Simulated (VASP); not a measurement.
# YAgS2 (P1) in VASP: single point with PBEsol

Aim: the single point of YAgS2 with PBEsol.

Program: VASP 6.6.1. These are calculated values, not measurements. Logs are shortened: lines on timing, memory, paths and dates and some standing lists are left out, and cuts for length are marked.

**1. The cell of the first run**

The typed cell holds 16 atoms: a = 7.858 Å, b = 7.858 Å, c = 5.421 Å, α = 90.00°, β = 90.00°, γ = 90.00°.

**2. Single point, PBEsol**

File INCAR:

```
SYSTEM = YAgS2
PREC     = Accurate       ! precision mode
ENCUT    = 520            ! plane-wave cutoff, eV
EDIFF    = 1E-6           ! SCF threshold, eV
ISMEAR   = -1             ! smearing method
SIGMA    = 0.039          ! smearing width, eV
LREAL    = Auto         
LASPH    = .TRUE.         ! aspherical terms in the spheres
NELM     = 80             ! most SCF steps
ALGO     = Normal         ! electronic algorithm
ISIF     = 2              ! what is computed and relaxed
LWAVE    = .FALSE.        ! write WAVECAR
LCHARG   = .TRUE.         ! write CHGCAR
GGA      = PS             ! functional
LELF     = .TRUE.         ! ELF
LVHAR    = .TRUE.       
NBANDS   = 82             ! bands
```

File KPOINTS:

```
regular mesh
0
G
  2 2 2
  0 0 0
```

File POSCAR:

```
YAgS2
1.0
    7.8583620000      0.0000000000      0.0000000000
    0.0000000000      7.8583620000      0.0000000000
    0.0000000000      0.0000000000      5.4205970000
Ag S Y
4 8 4
Direct
   -0.0046461336      0.0032686201      0.0020237623
   -0.0044759964      0.5027617715      0.0016514786
    0.4982632513     -0.0035725002      0.0016841318
    0.4985733668      0.4973444848      0.0014507627
    0.0046443521      0.0018858892      0.4738649636
    0.2409374880      0.2545461764     -0.0080201498
    0.0069104732      0.4960274164      0.5123876577
    0.2449964764      0.7425290410      0.0121139793
    0.5034396481      0.0010682888      0.4896490184
    0.7419387145      0.2414786949     -0.0045428575
    0.4967765547      0.5142780391      0.4894209992
    0.7434588786      0.7475406452      0.0013852718
    0.2589735622      0.2496055794      0.5079171169
    0.2517987845      0.7549523679      0.4981932802
    0.7514333140      0.2505866999      0.5074059186
    0.7579725902      0.7577787839      0.4866246282
```

Potentials or basis: VASP PAW PBE potentials, release 64 (Ag, S, Y_sv).

Command:

```console
> cat potpaw_PBE.64/Ag/POTCAR potpaw_PBE.64/S/POTCAR potpaw_PBE.64/Y_sv/POTCAR > POTCAR
> mpirun -np 1 vasp_std > vasp.out
```

OUTCAR:

```text
SYSTEM = YAgS2
   PREC = Accurate
   ENCUT = 520
   EDIFF = 1E-6
   ISMEAR = -1
   LREAL = Auto
   LASPH = .TRUE.
   NELM = 80
   ISIF = 2
   GGA = PS

 ion  position               nearest neighbor table
   1  0.995  0.003  0.002-   5 2.56  10 2.73   6 2.76  12 2.82   8 2.84   5 2.86  16 3.76  15 3.83
                            15 3.87  16 3.87  14 3.89  13 3.90  14 3.92  13 3.94
   2  0.996  0.503  0.002-   7 2.65   8 2.72   6 2.74  12 2.76   7 2.77  10 2.86  16 3.80  15 3.84
                            15 3.89  14 3.90  16 3.91  13 3.93  14 3.93  13 3.97
   3  0.498  0.996  0.002-   9 2.65  10 2.72  12 2.75   9 2.78   8 2.82   6 2.86  16 3.82  14 3.82
                            13 3.83  14 3.85  13 3.88  15 3.89  15 3.93  16 3.93
   4  0.499  0.497  0.001-  11 2.65  12 2.75   8 2.77  10 2.78  11 2.78   6 2.78  13 3.81  13 3.86
                            15 3.86  14 3.89  15 3.90  16 3.91  14 3.91
   5  0.005  0.002  0.474-   1 2.56  16 2.73  14 2.75  15 2.80  13 2.80   1 2.86
   6  0.241  0.255  0.992-  13 2.63   2 2.74   1 2.76   4 2.78  13 2.80   3 2.86
   7  0.007  0.496  0.512-   2 2.65  13 2.77   2 2.77  15 2.78  14 2.80  16 2.84
   8  0.245  0.743  0.012-  14 2.64   2 2.72   4 2.77  14 2.79   3 2.82   1 2.84
   9  0.503  0.001  0.490-   3 2.65  13 2.74  15 2.77  14 2.77  16 2.77   3 2.78
  10  0.742  0.241  0.995-  15 2.65   3 2.72   1 2.73   4 2.78  15 2.78   2 2.86
  11  0.497  0.514  0.489-   4 2.65  14 2.70   4 2.78  13 2.80  16 2.81  15 2.88
  12  0.743  0.748  0.001-  16 2.63   3 2.75   4 2.75   2 2.76  16 2.79   1 2.82
  13  0.259  0.250  0.508-   6 2.63   9 2.74   7 2.77   5 2.80  11 2.80   6 2.80   4 3.81   3 3.83
                             4 3.86  15 3.87   3 3.88  14 3.89   1 3.90   2 3.93   1 3.94   2 3.97
  14  0.252  0.755  0.498-   8 2.64  11 2.70   5 2.75   9 2.77   8 2.79   7 2.80   3 3.82   3 3.85
                            16 3.88   1 3.89   4 3.89  13 3.89   2 3.90   4 3.91   1 3.92   2 3.93
  15  0.751  0.251  0.507-  10 2.65   9 2.77  10 2.78   7 2.78   5 2.80  11 2.88   1 3.83   2 3.84
                             4 3.86   1 3.87  13 3.87  16 3.87   2 3.89   3 3.89   4 3.90   3 3.93
  16  0.758  0.758  0.487-  12 2.63   5 2.73   9 2.77  12 2.79  11 2.81   7 2.84   1 3.76   2 3.80
                             3 3.82   1 3.87  15 3.87  14 3.88   4 3.91   2 3.91   3 3.93  14 3.98

  LATTYP: Found a simple tetragonal cell.
 ALAT       =     7.8583620000
 C/A-ratio  =     0.6897871338

  Lattice vectors:

 A1 = (   7.8583620000,   0.0000000000,   0.0000000000)
 A2 = (   0.0000000000,   7.8583620000,   0.0000000000)
 A3 = (   0.0000000000,   0.0000000000,   5.4205970000)

Analysis of symmetry for initial positions (statically):
=====================================================================
 Subroutine PRICEL returns:
 Original cell was already a primitive cell.

 Routine SETGRP: Setting up the symmetry group for a
 simple tetragonal supercell.

 Subroutine GETGRP returns: Found  1 space group operations
 (whereof  1 operations were pure point group operations)
 out of a pool of 16 trial point group operations.

The static configuration has the point symmetry C_1 .

Analysis of symmetry for dynamics (positions and initial velocities):
=====================================================================
 Subroutine PRICEL returns:
 Original cell was already a primitive cell.

 Routine SETGRP: Setting up the symmetry group for a
 simple tetragonal supercell.

 Subroutine GETGRP returns: Found  1 space group operations
 (whereof  1 operations were pure point group operations)
 out of a pool of 16 trial point group operations.

The dynamic configuration has the point symmetry C_1 .

 Subroutine INISYM returns: Found  1 space group operations
 (whereof  1 operations are pure point group operations),
 and found     1 'primitive' translations

----------------------------------------------------------------------------------------

                                     Primitive cell

  volume of cell :     334.7428

  direct lattice vectors                    reciprocal lattice vectors
     7.858362000  0.000000000  0.000000000     0.127252982  0.000000000  0.000000000
     0.000000000  7.858362000  0.000000000     0.000000000  0.127252982  0.000000000
     0.000000000  0.000000000  5.420597000     0.000000000  0.000000000  0.184481525

  length of vectors
     7.858362000  7.858362000  5.420597000     0.127252982  0.127252982  0.184481525

  position of ions in fractional coordinates (direct lattice)
     0.995353866  0.003268620  0.002023762
     0.995524004  0.502761771  0.001651479
     0.498263251  0.996427500  0.001684132
     0.498573367  0.497344485  0.001450763
     0.004644352  0.001885889  0.473864964
     0.240937488  0.254546176  0.991979850
[... 8 lines left out ...]
     0.751433314  0.250586700  0.507405919
     0.757972590  0.757778784  0.486624628

  ion indices of the primitive-cell ions
   primitive index   ion index
                 1           1
                 2           2
                 3           3
                 4           4
                 5           5
                 6           6
[... 8 lines left out ...]
                15          15
                16          16

----------------------------------------------------------------------------------------

 KPOINTS: regular mesh

Automatic generation of k-mesh.
 Grid dimensions read from file:
 generate k-points for:    2    2    2

 Generating k-lattice:

  Cartesian coordinates                     Fractional coordinates (reciprocal lattice)
     0.063626491  0.000000000  0.000000000     0.500000000  0.000000000  0.000000000
     0.000000000  0.063626491  0.000000000     0.000000000  0.500000000  0.000000000
     0.000000000  0.000000000  0.092240762     0.000000000  0.000000000  0.500000000

  Length of vectors
     0.063626491  0.063626491  0.092240762

  Shift w.r.t. Gamma in fractional coordinates (k-lattice)
     0.000000000  0.000000000  0.000000000

 Subroutine IBZKPT returns following result:
 ===========================================

 Found      8 irreducible k-points:

 Following reciprocal coordinates:
            Coordinates               Weight
  0.000000  0.000000  0.000000      1.000000
  0.500000  0.000000  0.000000      1.000000
  0.000000  0.500000  0.000000      1.000000
  0.500000  0.500000  0.000000      1.000000
  0.000000  0.000000  0.500000      1.000000
  0.500000  0.000000  0.500000      1.000000
  0.000000  0.500000  0.500000      1.000000
  0.500000  0.500000  0.500000      1.000000
   k-points           NKPTS =      8   k-points in BZ     NKDIM =      8   number of bands    NBANDS=     82
   number of dos      NEDOS =    301   number of ions     NIONS =     16
   total plane-waves  NPLWV = 144000
   dimension x,y,z NGX =    60 NGY =   60 NGZ =   40
   dimension x,y,z NGXF=   120 NGYF=  120 NGZF=   80
   ions per type =               4   8   4
   NGX,Y,Z   is equivalent  to a cutoff of  12.69, 12.69, 12.27 a.u.
   NGXF,Y,Z  is equivalent  to a cutoff of  25.39, 25.39, 24.54 a.u.
 SYSTEM =  YAgS2
   PREC   = accura    normal or accurate (medium, high low for compatibility)
   ISTART =      0    job   : 0-new  1-cont  2-samecut
   ICHARG =      2    charge: 1-file 2-atom 10-const
   ISPIN  =      1    spin polarized calculation?
   LNONCOLLINEAR =      F non collinear calculations
   LSORBIT =      F    spin-orbit coupling
   LASPH  =      T    aspherical Exc in radial PAW
   ENCUT  =  520.0 eV  38.22 Ry    6.18 a.u.  14.61 14.61 10.08*2*pi/ulx,y,z
   NELM   =     80;   NELMIN=  2; NELMDL= -5     # of ELM steps
   EDIFF  = 0.1E-05   stopping-criterion for ELM
   LREAL  =      T    real-space projection
   EDIFFG = 0.1E-04   stopping-criterion for IOM
   NSW    =      0    number of steps for IOM
   IBRION =     -1    ionic relax: 0-MD 1-quasi-New 2-CG
   NFREE  =      0    steps in history (QN), initial steepest desc. (CG)
   ISIF   =      2    stress and relaxation
   ISYM   =      2    0-nonsym 1-usesym 2-fastsym
   POTIM  = 0.5000    time-step for ionic-motion
   TEBEG  =    0.0;   TEEND  =   0.0 temperature during run
   PSTRESS=    0.0 pullay stress
   NELECT =     136.0000    total number of electrons
   NUPDOWN=      -1.0000    fix difference up-down
   EMIN   =  10.00;   EMAX   =-10.00  energy-range for DOS
   EFERMI =   0.00;   METHOD = LEGACY
   ISMEAR =    -1;   SIGMA  =   0.04  broadening in eV -4-tet -1-fermi 0-gaus
   EFERMI_NEDOS =   21; number of points for ismear=-14 and -15
   IALGO  =     38    algorithm
   IMIX   =      4    mixing-type and parameters
     AMIX     =   0.40;   BMIX     =  1.00
     AMIX_MAG =   1.60;   BMIX_MAG =  1.00
  volume/ion in A,a.u.               =      20.92       141.18
  Fermi-wavevector in a.u.,A,eV,Ry     =   1.212506  2.291305 20.002904  1.470172
  Thomas-Fermi vector in A             =   2.347988
   LORBIT       =      0    0 simple, 1 ext, 2 COOP (PROOUT), +10 PAW based schemes
   GGA     = PS    functional components
   LHFCALC =     F    Hartree Fock is set to
   AEXX    =    0.0000 exact exchange contribution
   IVDW    =     0    specifies the selected vdW correction
   LEPSILON=     F    determine dielectric tensor
   LRPA    =     F    only Hartree local field effects (RPA)
 non-spin polarized calculation
  energy-cutoff  :      520.00
  volume of cell :      334.74
 maximum number of plane-waves:      9060
 NGX is ok and might be reduce to    60
   NGX = 29   NGY = 29   NGZ = 21

 number of electron     135.9999983 magnetization

 Free energy of the ion-electron system (eV)
  ---------------------------------------------------
  ext. energy  EPLUGINS =         0.00000000
  ---------------------------------------------------
  free energy    TOTEN  =       -95.29129208 eV

  energy without entropy =      -95.25542444  energy(sigma->0) =      -95.27335826

 E-fermi :   5.7368     XC(G=0): -10.5018

 val. band max:        5.6980625731   @ k =   0.0000   0.0000   0.5000
 cond. band min:       5.7383325233   @ k =   0.0000   0.0000   0.0000
 fundamental gap:      0.0402699502
 Fermi energy:         5.7368280060

 k-point     1 :       0.0000    0.0000    0.0000
  band No.  band energies     occupation
      1     -37.8167      2.00000
      2     -37.7442      2.00000
      3     -37.7019      2.00000
      4     -37.6389      2.00000
      5     -17.9452      2.00000
      6     -17.9371      2.00000
[... 72 lines left out ...]
     79       7.9513      0.00000
     80       7.9888      0.00000

 k-point     2 :       0.5000    0.0000    0.0000
  band No.  band energies     occupation
      1     -37.8165      2.00000
      2     -37.7440      2.00000
      3     -37.7020      2.00000
      4     -37.6390      2.00000
      5     -17.9352      2.00000
      6     -17.8841      2.00000
[... 72 lines left out ...]
     79       8.1621      0.00000
     80       8.2130      0.00000
[... 413 lines left out ...]
     79       8.9416      0.00000
     80       8.9691      0.00000

 k-point     8 :       0.5000    0.5000    0.5000
  band No.  band energies     occupation
      1     -37.8162      2.00000
      2     -37.7440      2.00000
      3     -37.7016      2.00000
      4     -37.6391      2.00000
      5     -17.8822      2.00000
      6     -17.8761      2.00000
[... 72 lines left out ...]
     79       8.2561      0.00000
     80       8.3115      0.00000
 [bands above 80 left out]

------------------------ aborting loop because EDIFF is reached ----------------------------------------

  FORCE on cell =-STRESS in cart. coord.  units (eV):
  Direction    XX          YY          ZZ          XY          YZ          ZX
  --------------------------------------------------------------------------------------
  -------------------------------------------------------------------------------------
  Total       -5.6405917     -5.7504089     -4.3529378     -0.1118868      0.0960785      0.0256752
  in kB      -26.9975320    -27.5231492    -20.8344415     -0.5355231      0.4598600      0.1228891
  external PRESSURE =     -25.1183742 kB  Pullay stress =       0.0000000 kB

 VOLUME and BASIS-vectors are now :
 -----------------------------------------------------------------------------
  energy-cutoff  :      520.00
  volume of cell :      334.74
      direct lattice vectors                 reciprocal lattice vectors
     7.858362000  0.000000000  0.000000000     0.127252982  0.000000000  0.000000000
     0.000000000  7.858362000  0.000000000     0.000000000  0.127252982  0.000000000
     0.000000000  0.000000000  5.420597000     0.000000000  0.000000000  0.184481525

 POSITION                                       TOTAL-FORCE (eV/Angst)
 -----------------------------------------------------------------------------------
      7.82185      0.02569      0.01097        -0.025519     -0.063062     -0.312488
      7.82319      3.95088      0.00895        -0.084907      0.006009      0.119157
      3.91553      7.83029      0.00913        -0.141004     -0.037844     -0.104076
      3.91797      3.90831      0.00786        -0.062613     -0.083916     -0.133129
      0.03650      0.01482      2.56863        -0.057787      0.130622      0.530474
      1.89337      2.00032      5.37712         0.035744     -0.082101      0.293728
[... 8 lines left out ...]
      5.90504      1.96920      2.75044         0.182163      0.393341     -0.138500
      5.95642      5.95490      2.63780         0.014578     -0.273902      0.241219
 -----------------------------------------------------------------------------------
    total drift:                               -0.000946     -0.005304      0.002967

  FREE ENERGIE OF THE ION-ELECTRON SYSTEM (eV)
  ---------------------------------------------------
  free  energy   TOTEN  =       -95.2912920773 eV

  energy  without entropy=      -95.2554244350  energy(sigma->0) =      -95.27335826
```

It took 7.2 min on 1 thread of Oxide Virtual Turin-like, shared host; peak memory 0.39 GiB.

Results:

```yaml
Free_energy: -95.2913 eV
Pressure: -2.5 GPa
Largest_force: 0.796 eV/Å
Band_gap_on_the_k_mesh: zero (bands 68 and 69 overlap by 0.04 eV)
```

Forces on the atoms (eV/Å):
```
Ag  -0.026 -0.063 -0.312
Ag  -0.085  0.006  0.119
Ag  -0.141 -0.038 -0.104
Ag  -0.063 -0.084 -0.133
S   -0.058  0.131  0.530
S    0.036 -0.082  0.294
S   -0.331  0.230 -0.239
S   -0.004  0.163 -0.521
S   -0.014  0.074  0.235
S   -0.035  0.083  0.162
S    0.449 -0.628  0.197
S    0.056 -0.079 -0.407
Y   -0.006  0.205 -0.245
Y    0.024 -0.038  0.322
Y    0.182  0.393 -0.139
Y    0.015 -0.274  0.241
```

Stress tensor (GPa, compression positive):
```
-2.70 -0.05  0.01
-0.05 -2.75  0.05
 0.01  0.05 -2.08
```

Levels at points of the mesh, in eV from the Fermi level:
| k point | band 65 | band 66 | band 67 | band 68 | band 69 | band 70 | band 71 | band 72 |
| --- | --- | --- | --- | --- | --- | --- | --- | --- |
| (0.00, 0.00, 0.00) | -1.87 | -1.85 | -0.85 | 0.00 | 0.02 | 0.62 | 0.65 | 0.69 |
| (0.50, 0.00, 0.00) | -1.50 | -1.46 | -0.96 | -0.93 | 0.50 | 0.57 | 1.16 | 1.21 |
| (0.00, 0.50, 0.00) | -1.51 | -1.46 | -0.98 | -0.92 | 0.43 | 0.66 | 1.12 | 1.26 |
| (0.50, 0.50, 0.00) | -2.07 | -1.99 | -1.97 | -1.94 | 1.07 | 1.11 | 1.15 | 1.19 |
| (0.00, 0.00, 0.50) | -0.92 | -0.30 | -0.29 | -0.04 | -0.04 | 1.47 | 1.92 | 1.95 |
| (0.50, 0.00, 0.50) | -0.97 | -0.90 | -0.63 | -0.57 | 0.44 | 0.52 | 2.00 | 2.02 |
| (0.00, 0.50, 0.50) | -0.98 | -0.88 | -0.64 | -0.57 | 0.37 | 0.61 | 1.97 | 2.03 |
| (0.50, 0.50, 0.50) | -0.13 | -0.11 | -0.09 | -0.06 | 1.56 | 1.65 | 1.87 | 1.95 |

Caveat: the k points lie up to 0.58 Å⁻¹ apart; the atoms stand as in a frame of molecular dynamics; semilocal functionals underestimate gaps, and a narrow one can read as zero; the PAW data sets were made with another functional, which shifts forces and pressure a little.

The gap in the log of VASP goes by the Fermi energy; the results here count the filled bands.